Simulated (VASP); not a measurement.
A 71-atom supercell of GaN (wurtzite) holds C on the Ga site with a neighbouring N vacancy in charge state +0. Two spin states are compared, 0 μB (run without spin polarisation) and 2 μB (total moment held), each at its own fixed structure from PBE, with no relaxation under the hybrid. Calculation of the energies: HSE06 screened hybrid, VASP's PBE PAW potentials (set 64) (plane waves; VASP). Settings: PREC = Normal, LREAL = Auto, ISYM = 0, EDIFF = 1E-5, 400 eV cut-off, 1×1×1 Γ-centred mesh, Gaussian smearing of 0.050 eV, potentials Ga N C.

The supercell is sampled at Γ alone, which is coarse: total energies, pressure and levels can be off, energies of defects by several tenths of an eV.

Which spin state lies lower, and by how much?

The state with 0 μB lies lower, by 0.54 eV.

The cell is a supercell with a defect, built from GaN (wurtzite). The cell's shape comes from a PBE relaxation.
